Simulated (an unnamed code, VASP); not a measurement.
# Cross-check of HfS2 between VASP and the unnamed code

Aim: how closely do two programs agree when they are given the same cell, functional and k mesh? Of the first pair: The structure shown is the start of the unnamed-code relaxation below; VASP solves that cell, so the two are compared at the walk's first step.

Main program and level: unnamed code; plane waves, with VASP 6.6.1 beside it; PBE with D3(BJ).

## 1. Starting point

The cell holds 12 atoms: 4 Hf and 8 S. Cell: a = 3.630 Å, b = 3.630 Å, c = 64.700 Å, α = 90.0°, β = 90.0°, γ = 120.0°. Vacuum lies along c. The height across the vacuum is the one that the program set for its solve, not the one typed.

Coordinates:

```cif
data_structure
_symmetry_space_group_name_H-M 'P 1'
_symmetry_Int_Tables_number 1
_cell_length_a 3.6300
_cell_length_b 3.6300
_cell_length_c 64.7000
_cell_angle_alpha 90.000
_cell_angle_beta 90.000
_cell_angle_gamma 120.000
_cell_volume 738.33
loop_
_atom_site_label
_atom_site_type_symbol
_atom_site_fract_x
_atom_site_fract_y
_atom_site_fract_z
_atom_site_occupancy
Hf1 Hf 0.00000 0.00000 0.14606 1
Hf2 Hf 0.00000 0.00000 0.23648 1
Hf3 Hf 0.00000 0.00000 0.32689 1
Hf4 Hf 0.00000 0.00000 0.41731 1
S5 S 0.33333 0.66667 0.16847 1
S6 S 0.66667 0.33333 0.12365 1
S7 S 0.33333 0.66667 0.25889 1
S8 S 0.66667 0.33333 0.21407 1
S9 S 0.33333 0.66667 0.34930 1
S10 S 0.66667 0.33333 0.30448 1
S11 S 0.33333 0.66667 0.43972 1
S12 S 0.66667 0.33333 0.39490 1
```

## 2. The unnamed code: relaxation, PBE with D3(BJ)

The unnamed code runs on its PAW soft_1 files.

The two programs are compared at the cell with which this relaxation starts, whose forces are those of its first step.

input.yaml reads:

```yaml
crystal:
  lattice:
    - [3.63, 0.0, 0.0]
    - [-1.815, 3.14367, 0.0]
    - [0.0, 0.0, 36.45]
  atoms:
    - { symbol: Hf, position: [0.0, 0.0, 0.259259] }
    - { symbol: S, position: [0.333333, 0.666667, 0.29904] }
    - { symbol: S, position: [0.666667, 0.333333, 0.219479] }
    - { symbol: Hf, position: [0.0, 0.0, 0.419753] }
    - { symbol: S, position: [0.333333, 0.666667, 0.459534] }
    - { symbol: S, position: [0.666667, 0.333333, 0.379973] }
    - { symbol: Hf, position: [0.0, 0.0, 0.580247] }
    - { symbol: S, position: [0.333333, 0.666667, 0.620027] }
    - { symbol: S, position: [0.666667, 0.333333, 0.540466] }
    - { symbol: Hf, position: [0.0, 0.0, 0.740741] }
    - { symbol: S, position: [0.333333, 0.666667, 0.780521] }
    - { symbol: S, position: [0.666667, 0.333333, 0.70096] }
  periodic: [true, true, false]
kpoints:
  mp_grid: { grid: [9, 9, 1] }
hamiltonian:
  xc: pbe
  dispersion: d3bj
  pseudopotentials: { kind: paw, paw: { folder: soft_1 } }
scf:
  occupations: { method: gaussian, width: 0.02 }
output:
  forces: true
  stress: true
  eigenvalues: true
relax:
  adjacent_minimum: "off"
  f_tol: 0.004
  max_steps: 80
  cell: { stress_2d_tol: 0.01 }
```

On the command line:

```console
$ dft run input.yaml --threads 8 --pin off --max-ram 20480MiB --backend cpu --events-out ev --progress --plain --runs-dir out
```

Numbers of over 12 decimals in the logs are rounded to 6 here.

Output:

```text
Warning: crystal.periodic: the lattice vector that does not repeat stood 0.000° off the slab's normal, 36.450 Å along it as the deck builds it. The run solves the slab on a vector along the normal, 64.700 Å long, with every atom where it was (on the deck's vector they left 16.00 Å outside them, and the widest stretch free of ions among them is 2.95 Å). A fractional position that the run reports is one of the run's ce [...]
[...]
SCF iter   7: F=—  HF=-70127.726918 eV  |F-HF|=—  |Δ(HF+E_count)|=  1.31e-10  Δρ=7.61e-8  dr2=9.59e-11  ethr=8.44e-14 (applied; sched 1.00e-12)  ⟨swp⟩=3.8  Hψ=2894  notcnv=0
SCF iter   8: F=—  HF=-70127.726918 eV  |F-HF|=—  |Δ(HF+E_count)|=  6.69e-10  Δρ=2.93e-8  dr2=8.16e-12  ethr=6.31e-14 (applied; sched 1.00e-12)  ⟨swp⟩=2.7  Hψ=1910  notcnv=0
SCF iter   9: F=—  HF=-70127.726918 eV  |F-HF|=—  |Δ(HF+E_count)|=  1.31e-10  Δρ=5.81e-9  dr2=5.56e-13  ethr=5.37e-15 (applied; sched 1.00e-12)  ⟨swp⟩=3.9  Hψ=2777  notcnv=0
SCF iter  10: F=-70127.726918 eV  HF=-70127.726918 eV  |F-HF|=1.05e-9  |Δ(HF+E_count)|=   1.54e-9  Δρ=2.56e-9  dr2=1.41e-13  ethr=1.00e-12  ⟨swp⟩=10.4  Hψ=6691  notcnv=0
SCF 6 converged in 10 iterations: F = -70127.726918 eV  dr2 = 1.41e-13
relax step   6: F+E_penalty+E_count = -70127.72691768 eV  Δ(F+E_penalty+E_count) = +6.212e-4 eV  max|allowed force component| = 1.192e-3 eV/Å  Δτ_max = 0.0000 Å  P = -0.005 N/m  Ω = 729.910 Å³  fix = [c, alpha, beta]  reactions: c -0.000 N/m  stress off target by 4.65e-3 N/m on what of the cell is left free  SCF on the basis re-selected at this cell (its energy is not comparable with the rows above)  (10 SCF iters)
basis re-selected at this cell: Δ(F+E_penalty+E_count) = +6.212e-4 eV, ΔP = -0.004 N/m vs the last step (what re-selecting the basis moved, of the pressure what is left beyond the Pulay correction that the steps carried, after the strain that the cell walked since its last selection, with what the two solves' SCF thresholds leave and, on support functions, any second-order correction that the steps lacked; it is no m [...]
SCF converged after 10 iterations
Free energy (F): -70127.726918 eV
Harris-Foulkes:  -70127.726918 eV  (|F-HF|=1.05e-9)
Internal energy: -70127.726918 eV  (E = F + TS)
E sigma→0 (E₀):  -70127.726918 eV
Fermi energy:    -5.756956 eV
--- Per-component energies (eV) ---
  E_band       = -3160.849562
  E_kinetic    = 2467.077642
  E_local      = -1638382.318221  (includes V_loc(G=0)·N_el)
  E_nonlocal   = 520.365730
  E_hartree    = 817114.761431
  E_xc         = -1776.582938
  E_vxc        = -1679.595440  (∫ρ·V_xc dr)
  E_paw        = -35659.505268  (= ΣΔE_a)
  E_vpaw       = -315.902534  (= ΣTr[D̂ρ^β])
  E_aug_tail   = 0.000326  (compensation charges beyond the density's cutoff)
  E_ewald      = 785592.199374
  E_disp       = -3.724992  (pairwise vdW)
  E_smearing   = -0.000000  (= −TS)
  E_closure    = -0.000000  (closes the sum)
  Σ components = -70127.726918   (vs F -70127.726918, Δ=0.00e0)
--- Forces (eV/Å), atoms counted from 1 ---
  atom   1  Hf    -0.00000000    -0.00000000    -0.00020099
  atom   2  S      0.00000000    -0.00000000     0.00119235
  atom   3  S      0.00000000     0.00000000     0.00065641
  atom   4  Hf     0.00000000    -0.00000000    -0.00039753
  atom   5  S      0.00000000    -0.00000000    -0.00000158
  atom   6  S     -0.00000000     0.00000000     0.00005271
  atom   7  Hf    -0.00000000     0.00000000     0.00039753
  atom   8  S     -0.00000000    -0.00000000    -0.00005271
  atom   9  S      0.00000000     0.00000000     0.00000158
  atom  10  Hf    -0.00000000     0.00000000     0.00020099
  atom  11  S      0.00000000    -0.00000000    -0.00065641
  atom  12  S      0.00000000     0.00000000    -0.00119235
  max |Σ_I F_I| component: 9.54e-18 eV/Å
--- 2D stress c σ (N/m, compression-positive) ---
       -0.004655      -0.000000      -0.000000
       -0.000000      -0.004655       0.000000
       -0.000000       0.000000      -0.000000
  P = ½ c Tr σ = -0.0047 N/m
--- Band table (eV; the first three rows and the last of 12) ---
  k-point 0: bands = ["-68.2759", "-68.2759", "-68.2747", "-68.2747", "-36.9349", "-36.9347", "-36.9305", "-36.9305", "-36.8197", "-36.8197", "-36.8197", "-36.8197", "-36.8168", "-36.8168", "-36.8168", "-36.8168", "-19.4291", "-19.3450", "-19.2442", "-19.1734", "-18.4802", "-18.4298", "-18.3957", "-18.3795", "-18.2069", "-18.2069", "-18.2059", "-18.2059", "-18.1869", "-18.1869", "-18.1869", "-18.1869", "-18.1852", "- [...]
  k-point 1: bands = ["-68.2751", "-68.2751", "-68.2739", "-68.2739", "-36.9301", "-36.9300", "-36.9258", "-36.9258", "-36.8443", "-36.8443", "-36.8413", "-36.8413", "-36.8252", "-36.8252", "-36.8223", "-36.8223", "-19.2900", "-19.2080", "-19.1089", "-19.0386", "-18.4619", "-18.4146", "-18.3833", "-18.3687", "-18.2056", "-18.2056", "-18.2046", "-18.2046", "-18.1852", "-18.1852", "-18.1836", "-18.1836", "-18.1814", "- [...]
  k-point 2: bands = ["-68.2730", "-68.2730", "-68.2718", "-68.2718", "-36.9186", "-36.9185", "-36.9144", "-36.9144", "-36.9053", "-36.9052", "-36.9020", "-36.9020", "-36.8391", "-36.8391", "-36.8362", "-36.8362", "-18.9289", "-18.8575", "-18.7690", "-18.7047", "-18.4101", "-18.3722", "-18.3487", "-18.3382", "-18.2023", "-18.2022", "-18.2013", "-18.2013", "-18.1836", "-18.1834", "-18.1822", "-18.1822", "-18.1812", "- [...]
  k-point 11: bands = ["-68.2680", "-68.2680", "-68.2668", "-68.2668", "-36.9622", "-36.9622", "-36.9621", "-36.9621", "-36.9589", "-36.9589", "-36.9586", "-36.9586", "-36.8886", "-36.8885", "-36.8845", "-36.8845", "-18.2963", "-18.2963", "-18.2959", "-18.2959", "-18.2942", "-18.2942", "-18.2809", "-18.2809", "-18.1942", "-18.1942", "-18.1938", "-18.1938", "-18.1932", "-18.1932", "-18.1927", "-18.1927", "-18.1861", " [...]
--- Relaxed structure (5 steps of the walk, 5 accepted, 1 SCFs on fresh bases) ---
  F+E_penalty+E_count = -70127.72691768 eV   max|allowed force component| = 1.192e-3 eV/Å   (the final SCF, on the basis selected at the relaxed cell)
  cell:  # Å, volume = 729.9096 Å³
    - [3.609252, 0, 0]
    - [-1.804626, 3.125704, 0]
    - [0, 0, 64.699962]
  atoms:
    - { symbol: Hf, position: [4.891249072065719e-18, 0, 0.147720] }
    - { symbol: S, position: [0.333333, 0.666667, 0.170220] }
    - { symbol: S, position: [0.666667, 0.333333, 0.125168] }
    - { symbol: Hf, position: [1.7827596107143215e-18, 0, 0.237082] }
    - { symbol: S, position: [0.333333, 0.666667, 0.259571] }
    - { symbol: S, position: [0.666667, 0.333333, 0.214590] }
    - { symbol: Hf, position: [-1.7827596107143204e-18, 0, 0.326288] }
    - { symbol: S, position: [0.333333, 0.666667, 0.348780] }
    - { symbol: S, position: [0.666667, 0.333333, 0.303799] }
    - { symbol: Hf, position: [-4.89124907206572e-18, 0, 0.415650] }
    - { symbol: S, position: [0.333333, 0.666667, 0.438202] }
    - { symbol: S, position: [0.666667, 0.333333, 0.393150] }
```

Wall time 54 s (8 threads of Arm Neoverse V2, shared host); peak memory 2.9 GiB.

Reading the cycles: dr2 is the Hartree energy of the density residual (eV), the measure of convergence; HF is the Harris–Foulkes estimate of the energy, which meets the free energy F at convergence.

(Continued in part 2 of 3.)

[Lines on the potential files, build, host, timing and source positions are cut from VASP's logs without a mark.]

[Logs are printed without paths, hosts, clocks, repeated set-up lines and the standing remarks that a program may print on its own settings, such as how far it seeks lower states.]

[Hosts, paths, dates, database ids (printed as entryN), source tags and the programs' standing remarks are cut or masked in the printed files.]

[VASP runs that did not converge can be left out without a line of their own.]
